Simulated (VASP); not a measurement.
# Mg3BC4N3 (an interface model) in VASP: further runs, part 2 of 2

VASP 6.6.1. The steps go on from the part before.

### Step 3. Single point, PBE

This run uses another cell than the first one, of 9.47 Å³/atom, 1.031 times its volume.

INCAR

```
SYSTEM = Mg3BC4N3
  PREC = Accurate
  ENCUT = 520
  EDIFF = 1E-7
  ISMEAR = 0
  SIGMA = 0.1
  LREAL = .False.
  LASPH = .True.
  NELM = 100
  ALGO = Normal
  ISIF = 2
  LWAVE = .False.
  LCHARG = .False.
  GGA = PE
  NBANDS = 31
```

KPOINTS

```
regular mesh
0
Gamma
  5 4 2
  0 0 0
```

POSCAR

```
Mg3BC4N3
1.0
   -2.8136940000      0.0155930000     -0.0175230000
    0.6073100000      3.5974760000     -0.0072600000
   -0.0643360000      0.0318720000    -10.2793820000
C Mg N B
4 3 3 1
Direct
    0.3169043688      0.5849964889      0.9661044614
    0.8504962045      0.1381078996      0.8640611947
    0.3159062997      0.2374426928      0.9075892442
    0.6379049707      0.8034193837      0.8679780717
    0.8585634972      0.8709234127      0.1298112560
    0.3862193084      0.3825831125      0.6729140648
    0.4888177392      0.3132151590      0.3453767459
    0.4076113475      0.3316573862      0.1520026782
    0.9242741684      0.8171784462      0.6335637909
    0.8386132369      0.8576287605      0.3517702324
    0.8883218434      0.8332797396      0.4885332917
```

Potentials or basis: VASP PAW PBE potentials, release 64 (C, Mg, N, B).

Started as:

```bash
cat potpaw_PBE.64/C/POTCAR potpaw_PBE.64/Mg/POTCAR potpaw_PBE.64/N/POTCAR potpaw_PBE.64/B/POTCAR > POTCAR
mpirun -np 1 vasp_std > vasp.out
```

OUTCAR:

```text
SYSTEM = Mg3BC4N3
   PREC = Accurate
   ENCUT = 520
   EDIFF = 1E-7
   ISMEAR = 0
   LREAL = .False.
   LASPH = .True.
   NELM = 100
   ISIF = 2
   GGA = PE

 ion  position               nearest neighbor table
   1  0.317  0.585  0.966-   3 1.41   4 1.49   5 2.41   5 2.44
   2  0.850  0.138  0.864-   4 1.27   3 1.38   3 1.66   6 2.53   6 2.61
   3  0.316  0.237  0.908-   2 1.38   1 1.41   2 1.66   4 1.99   6 2.47   5 2.83
   4  0.638  0.803  0.868-   2 1.27   1 1.49   3 1.99   6 2.57   5 2.77
   5  0.859  0.871  0.130-   8 2.11   8 2.17   8 2.27  10 2.28   1 2.41   1 2.44   8 2.70   4 2.77
                             3 2.83   7 3.02   7 3.06   7 3.14
   6  0.386  0.383  0.673-   9 2.04   9 2.24   9 2.29   3 2.47   2 2.53   4 2.57   2 2.61  11 2.73
                             7 3.39
   7  0.489  0.313  0.345-   8 2.01  10 2.06  10 2.07  10 2.27  11 2.53  11 2.66  11 2.67   5 3.02
                             5 3.06   5 3.14   6 3.39
   8  0.408  0.332  0.152-   7 2.01   5 2.11   5 2.17   5 2.27   5 2.70
   9  0.924  0.817  0.634-  11 1.50   6 2.04   6 2.24   6 2.29
  10  0.839  0.858  0.352-  11 1.42   7 2.06   7 2.07   7 2.27   5 2.28
  11  0.888  0.833  0.489-  10 1.42   9 1.50   7 2.53   7 2.66   7 2.67   6 2.73

  LATTYP: Found a triclinic cell.
 ALAT       =     2.8137917696
 B/A-ratio  =     1.7602958760
 C/A-ratio  =     3.6533025826
 COS(alpha) =     0.0041525017
 COS(beta)  =     0.0125029415
 COS(gamma) =     0.6866599529

  Lattice vectors:

 A1 = (   2.8136940000,  -0.0155930000,   0.0175230000)
 A2 = (   3.4210040000,   3.5818830000,   0.0102630000)
 A3 = (   0.0643360000,  -0.0318720000,  10.2793820000)

Analysis of symmetry for initial positions (statically):
=====================================================================
 Subroutine PRICEL returns:
 Original cell was already a primitive cell.

 Routine SETGRP: Setting up the symmetry group for a
[... 162 lines left out ...]
   AEXX    =    0.0000 exact exchange contribution
   IVDW    =     0    specifies the selected vdW correction
   LEPSILON=     F    determine dielectric tensor
   LRPA    =     F    only Hartree local field effects (RPA)
 non-spin polarized calculation
 Gauss-broadening in eV      SIGMA  =   0.10
  energy-cutoff  :      520.00
  volume of cell :      104.14
 maximum number of plane-waves:      2826
 NGX is ok and might be reduce to    24
   NGX = 11   NGY = 13   NGZ = 39

 number of electron      39.9999998 magnetization

 Free energy of the ion-electron system (eV)
  ---------------------------------------------------
  ext. energy  EPLUGINS =         0.00000000
  ---------------------------------------------------
  free energy    TOTEN  =       -65.68088454 eV

  energy without entropy =      -65.66658862  energy(sigma->0) =      -65.67373658

 E-fermi :   5.7682     XC(G=0): -10.8733

 val. band max:        5.7581116546   @ k =   0.4000   0.2500  -0.0000
 cond. band min:       5.7727668868   @ k =  -0.4000   0.2500   0.5000
 fundamental gap:      0.0146552322
 Fermi energy:         5.7682042585

 k-point     1 :       0.0000    0.0000    0.0000
  band No.  band energies     occupation
      1     -14.5802      2.00000
      2     -11.3093      2.00000
      3     -10.1498      2.00000
      4      -8.7616      2.00000
      5      -7.6925      2.00000
      6      -5.8944      2.00000
[... 737 lines left out ...]
     30      13.1027      0.00000
     31      13.7081      0.00000

------------------------ aborting loop because EDIFF is reached ----------------------------------------

  FORCE on cell =-STRESS in cart. coord.  units (eV):
  Direction    XX          YY          ZZ          XY          YZ          ZX
  --------------------------------------------------------------------------------------
  -------------------------------------------------------------------------------------
  Total       11.3457604     13.7738367     -4.2205766     -6.4958888     -3.6655672      1.8981469
  in kB      174.5489789    211.9037467    -64.9315090    -99.9360752    -56.3929598     29.2020621
  external PRESSURE =     107.1737389 kB  Pullay stress =       0.0000000 kB

 VOLUME and BASIS-vectors are now :
 -----------------------------------------------------------------------------
  energy-cutoff  :      520.00
  volume of cell :      104.14
      direct lattice vectors                 reciprocal lattice vectors
    -2.813694000  0.015593000 -0.017523000    -0.355087445  0.059949153  0.002408278
     0.607310000  3.597476000 -0.007260000     0.001533748  0.277715465  0.000851478
    -0.064336000  0.031872000-10.279382000     0.000604225 -0.000298335 -0.097286820

 POSITION                                       TOTAL-FORCE (eV/Angst)
 -----------------------------------------------------------------------------------
     -0.59855      2.14024     -9.94076        -3.007174      2.516121      1.302560
     -2.36475      0.53764     -8.89792        -0.105798      3.005097      0.996624
     -0.80305      0.88805     -9.33672        -0.414643      1.870947      0.308522
     -1.36279      2.92789     -8.93929         3.948200     -7.247541     -3.678239
     -1.89517      3.15065     -1.35575        -0.064738     -0.412608     -0.214742
     -0.89765      1.40380     -6.92669         0.561489     -0.146954     -0.367121
     -1.20738      1.14541     -3.56110         0.738650     -0.252415      1.028988
     -0.95525      1.20433     -1.57204         0.057963      0.082492      0.692204
     -2.14510      2.97439     -6.53477        -0.537044      0.309292      5.488325
     -1.86139      3.10959     -3.63690        -1.039301      0.250318     -3.941085
     -2.02484      3.02713     -5.04344        -0.137603      0.025251     -1.616036
 -----------------------------------------------------------------------------------
    total drift:                                0.000295     -0.000185     -0.000095

  FREE ENERGIE OF THE ION-ELECTRON SYSTEM (eV)
  ---------------------------------------------------
  free  energy   TOTEN  =       -65.6808845372 eV

  energy  without entropy=      -65.6665886162  energy(sigma->0) =      -65.67373658
```

OSZICAR:

```text
N       E                     dE             d eps       ncg     rms          rms(c)
DAV:   1     0.154232446917E+03    0.15423E+03   -0.19154E+04  1364   0.117E+03
DAV:   2    -0.605154028087E+02   -0.21475E+03   -0.20538E+03  1784   0.240E+02
DAV:   3    -0.744305399333E+02   -0.13915E+02   -0.13760E+02  1689   0.622E+01
DAV:   4    -0.746001410186E+02   -0.16960E+00   -0.16945E+00  1673   0.755E+00
DAV:   5    -0.746027111469E+02   -0.25701E-02   -0.25697E-02  1752   0.875E-01    0.168E+01
DAV:   6    -0.691957312645E+02    0.54070E+01   -0.65911E+01  1675   0.287E+01    0.138E+01
DAV:   7    -0.666646232077E+02    0.25311E+01   -0.47578E+01  1832   0.174E+01    0.725E+00
DAV:   8    -0.657842849717E+02    0.88034E+00   -0.39593E+00  1638   0.854E+00    0.356E+00
DAV:   9    -0.656956109432E+02    0.88674E-01   -0.47257E-01  1665   0.384E+00    0.165E+00
DAV:  10    -0.656823848145E+02    0.13226E-01   -0.78927E-02  1665   0.149E+00    0.422E-01
DAV:  11    -0.656808838302E+02    0.15010E-02   -0.76435E-03  1680   0.507E-01    0.162E-01
DAV:  12    -0.656808715918E+02    0.12238E-04   -0.13752E-03  1714   0.233E-01    0.856E-02
DAV:  13    -0.656808681370E+02    0.34548E-05   -0.31373E-04  1634   0.965E-02    0.393E-02
DAV:  14    -0.656808834682E+02   -0.15331E-04   -0.77312E-05  1685   0.458E-02    0.134E-02
DAV:  15    -0.656808843549E+02   -0.88673E-06   -0.94524E-06  1741   0.169E-02    0.471E-03
DAV:  16    -0.656808844809E+02   -0.12603E-06   -0.16735E-06  1699   0.845E-03    0.225E-03
DAV:  17    -0.656808845372E+02   -0.56268E-07   -0.40832E-07  1488   0.360E-03
   1 F= -.65680885E+02 E0= -.65673737E+02  d E =-.142959E-01
```

stdout:

```text
POSCAR found type information on POSCAR C MgN B
 POSCAR found :  4 types and      11 ions
 scaLAPACK will be used
 LDA part: xc-table for (Slater+PW92), standard interpolation
 POSCAR, INCAR and KPOINTS ok, starting setup
 FFT: planning ... GRIDC
 FFT: planning ... GRID_SOFT
 FFT: planning ... GRID
 WAVECAR not read
 entering main loop
```

Run time: 46 s. Hardware: 1 thread of AMD EPYC 9R45 (Zen 5), shared host; peak memory 0.22 GiB.

Results:

| Property | Result |
| --- | --- |
| Free energy | -65.6809 eV |
| Pressure | 10.7 GPa |
| Largest force | 9.036 eV/Å |
| Band gap on the k mesh | none (metal or under the smearing width) |

Forces in eV/Å, atoms in the order of the input:
```
C   -3.007  2.516  1.303
C   -0.106  3.005  0.997
C   -0.415  1.871  0.309
C    3.948 -7.248 -3.678
Mg  -0.065 -0.413 -0.215
Mg   0.561 -0.147 -0.367
Mg   0.739 -0.252  1.029
N    0.058  0.082  0.692
N   -0.537  0.309  5.488
N   -1.039  0.250 -3.941
B   -0.138  0.025 -1.616
```

Caveat: the k mesh is coarse (spacing up to 0.45 Å⁻¹), so the values aren't converged.

### Step 4. Single point, PBE

This run uses another cell than the first one, of 9.76 Å³/atom, 1.063 times its volume.

INCAR

```
SYSTEM = Mg3BC4N3
ALGO = Fast
EDIFF = 1E-7
ENCUT = 520
GGA = PE
ISIF = 2
ISMEAR = 0
LASPH = .True.
LCHARG = .False.
LREAL = .False.
LWAVE = .False.
NBANDS = 31
NELM = 100
PREC = Accurate
SIGMA = 0.1
```

KPOINTS

```
k-points
0
Gamma
  5 4 2
  0 0 0
```

POSCAR

```
Mg3BC4N3
1.0
   -2.8420230000      0.0157500000     -0.0176990000
    0.6134240000      3.6336950000     -0.0073330000
   -0.0649830000      0.0321920000    -10.3828750000
C Mg N B
4 3 3 1
Direct
    0.2709618320      0.5707649572      0.9783045474
    0.8664062302      0.1345949817      0.8537211024
    0.3576758950      0.2877891679      0.8991222697
    0.5899081068      0.7543150221      0.8983046434
    0.8422044817      0.8729727434      0.1231233463
    0.3738402083      0.3853400243      0.6820606724
    0.5017038672      0.3065357511      0.3455435529
    0.4103853930      0.3170444141      0.1476990431
    0.9325422679      0.8273752870      0.6081018785
    0.8514759194      0.8674842393      0.3644107692
    0.8762982652      0.8335163460      0.4889141227
```

Potentials or basis: VASP PAW PBE potentials, release 64 (C, Mg, N, B).

Started as:

```bash
cat potpaw_PBE.64/C/POTCAR potpaw_PBE.64/Mg/POTCAR potpaw_PBE.64/N/POTCAR potpaw_PBE.64/B/POTCAR > POTCAR
mpirun -np 1 vasp_std > vasp.out
```

OUTCAR:

```text
SYSTEM = Mg3BC4N3
   EDIFF = 1E-7
   ENCUT = 520
   GGA = PE
   ISIF = 2
   ISMEAR = 0
   LASPH = .True.
   LREAL = .False.
   NELM = 100
   PREC = Accurate

 ion  position               nearest neighbor table
   1  0.271  0.571  0.978-   4 1.32   3 1.38   5 2.32   5 2.37
   2  0.866  0.135  0.854-   3 1.50   4 1.56   3 1.70   6 2.37   6 2.54
   3  0.358  0.288  0.899-   1 1.38   2 1.50   2 1.70   4 1.74   6 2.28
   4  0.590  0.754  0.898-   1 1.32   2 1.56   3 1.74   5 2.47   6 2.66
   5  0.842  0.873  0.123-   8 2.12   8 2.21   8 2.22   1 2.32   1 2.37   4 2.47  10 2.51   7 3.05
                             7 3.14   7 3.25
   6  0.374  0.385  0.682-   9 2.21   3 2.28   9 2.34   9 2.37   2 2.37   2 2.54   4 2.66  11 2.82
                             7 3.53
   7  0.502  0.307  0.346-  10 2.04   8 2.07  10 2.16  10 2.26  11 2.55  11 2.65  11 2.71   5 3.05
                             5 3.14   5 3.25   6 3.53
   8  0.410  0.317  0.148-   7 2.07   5 2.12   5 2.21   5 2.22
   9  0.933  0.827  0.608-  11 1.25   6 2.21   6 2.34   6 2.37
  10  0.851  0.867  0.364-  11 1.30   7 2.04   7 2.16   7 2.26   5 2.51
[... 221 lines left out ...]
      5      -8.3825      2.00000
      6      -6.1695      2.00000
[... 737 lines left out ...]
     30      13.1436      0.00000
     31      13.6186      0.00000

------------------------ aborting loop because EDIFF is reached ----------------------------------------

  FORCE on cell =-STRESS in cart. coord.  units (eV):
  Direction    XX          YY          ZZ          XY          YZ          ZX
  --------------------------------------------------------------------------------------
  -------------------------------------------------------------------------------------
  Total        5.8763609     -6.2642481     20.0796265      1.0289928     -4.4054652      1.5100780
  in kB       87.7284089    -93.5191917    299.7694883     15.3618721    -65.7693527     22.5440103
  external PRESSURE =      97.9929018 kB  Pullay stress =       0.0000000 kB

 VOLUME and BASIS-vectors are now :
 -----------------------------------------------------------------------------
  energy-cutoff  :      520.00
  volume of cell :      107.32
      direct lattice vectors                 reciprocal lattice vectors
    -2.842023000  0.015750000 -0.017699000    -0.351547968  0.059351554  0.002384242
     0.613424000  3.633695000 -0.007333000     0.001518461  0.274947325  0.000842968
    -0.064983000  0.032192000-10.382875000     0.000598188 -0.000295357 -0.096317097

 POSITION                                       TOTAL-FORCE (eV/Angst)
 -----------------------------------------------------------------------------------
     -0.48353      2.10975    -10.16660        -0.368180      0.467956     -3.756556
     -2.43526      0.53021     -8.88040         3.648642     -2.937653     -0.691756
     -0.89841      1.08032     -9.34391        -0.499469     -1.598728      2.430912
     -1.27219      2.77916     -9.34296        -2.792990      4.278797      1.531636
     -1.86606      3.18935     -1.29968         0.004297     -0.239049     -1.033620
     -0.87041      1.42805     -7.09119         0.159867      0.211014      0.870437
     -1.26027      1.13288     -3.59886         0.743901      0.043964      1.316868
     -0.98144      1.16326     -1.54313         0.287332      0.526455      0.311068
     -2.18229      3.04069     -6.33642        -1.179091     -1.202730     -6.210535
     -1.91146      3.17732     -3.80506        -0.031168      0.251925      2.647115
     -2.01093      3.05828     -5.09796         0.026859      0.198049      2.584431
 -----------------------------------------------------------------------------------
    total drift:                               -0.000183      0.000044     -0.000155

  FREE ENERGIE OF THE ION-ELECTRON SYSTEM (eV)
  ---------------------------------------------------
  free  energy   TOTEN  =       -66.7746719602 eV

  energy  without entropy=      -66.7698442184  energy(sigma->0) =      -66.77225809
```

OSZICAR:

```text
N       E                     dE             d eps       ncg     rms          rms(c)
DAV:   1     0.155394254719E+03    0.15539E+03   -0.19100E+04  1364   0.116E+03
DAV:   2    -0.628318967129E+02   -0.21823E+03   -0.20954E+03  1751   0.239E+02
DAV:   3    -0.768893615997E+02   -0.14057E+02   -0.13919E+02  1697   0.625E+01
DAV:   4    -0.770607112579E+02   -0.17135E+00   -0.17118E+00  1757   0.757E+00
DAV:   5    -0.770630245024E+02   -0.23132E-02   -0.23130E-02  1761   0.849E-01    0.175E+01
RMM:   6    -0.693454526345E+02    0.77176E+01   -0.22358E+01  1437   0.185E+01    0.120E+01
RMM:   7    -0.676022650341E+02    0.17432E+01   -0.48290E+00  1508   0.121E+01    0.701E+00
RMM:   8    -0.668605476684E+02    0.74172E+00   -0.12020E+00  1617   0.529E+00    0.351E+00
RMM:   9    -0.667845179442E+02    0.76030E-01   -0.34314E-01  1646   0.273E+00    0.171E+00
RMM:  10    -0.667739228587E+02    0.10595E-01   -0.72735E-02  1637   0.131E+00    0.352E-01
RMM:  11    -0.667745039131E+02   -0.58105E-03   -0.13190E-02  1727   0.570E-01    0.173E-01
RMM:  12    -0.667745680372E+02   -0.64124E-04   -0.26439E-03  1673   0.255E-01    0.735E-02
RMM:  13    -0.667746558506E+02   -0.87813E-04   -0.73099E-04  1748   0.121E-01    0.276E-02
RMM:  14    -0.667746706346E+02   -0.14784E-04   -0.12802E-04  1713   0.529E-02    0.104E-02
RMM:  15    -0.667746712766E+02   -0.64203E-06   -0.30488E-05  1723   0.251E-02    0.407E-03
RMM:  16    -0.667746718836E+02   -0.60700E-06   -0.64797E-06  1803   0.118E-02    0.122E-03
RMM:  17    -0.667746719345E+02   -0.50896E-07   -0.12703E-06  1666   0.502E-03    0.589E-04
RMM:  18    -0.667746719602E+02   -0.25711E-07   -0.20885E-07  1177   0.205E-03
   1 F= -.66774672E+02 E0= -.66772258E+02  d E =-.482774E-02
```

Run time: 50 s. Hardware: 1 thread of AMD EPYC 9R45 (Zen 5), shared host; peak memory 0.23 GiB.

What came out:

```
Free energy            : -66.7747 eV
Pressure               : 9.8 GPa
Largest force          : 6.435 eV/Å
Band gap on the k mesh : none (metal or under the smearing width)
```

Forces on the atoms (eV/Å):
```
C   -0.368  0.468 -3.757
C    3.649 -2.938 -0.692
C   -0.499 -1.599  2.431
C   -2.793  4.279  1.532
Mg   0.004 -0.239 -1.034
Mg   0.160  0.211  0.870
Mg   0.744  0.044  1.317
N    0.287  0.526  0.311
N   -1.179 -1.203 -6.211
N   -0.031  0.252  2.647
B    0.027  0.198  2.584
```

Caveat: the k mesh is coarse (spacing up to 0.45 Å⁻¹), so the values aren't converged.

### Step 5. The runs side by side

| cell | gap on the mesh (eV) | pressure (GPa) | largest force (eV/Å) |
| --- | --- | --- | --- |
| P1, 9.18 Å³/atom | none | 17.0 | 9.98 |
| P1, 9.47 Å³/atom | none | 10.7 | 9.04 |
| P1, 9.76 Å³/atom | none | 9.8 | 6.43 |

Alike in all rows: task single point; level PBE; potentials or basis VASP PAW PBE potentials, release 64 (C, Mg, N, B); no spin polarisation; k mesh 5 × 4 × 2; cutoff (eV) 520; smearing gaussian 0.1 eV; the mesh is coarse, so values aren't converged.

Caveats: all runs use coarse meshes; the standard files for N, O and F lose accuracy on very short bonds (some runs); so large a pressure means that the cell lies far from this level's equilibrium, or that cutoff or potentials fall short (some runs).

Total energies depend on the potentials used, so only differences within one code and one set of settings carry meaning.
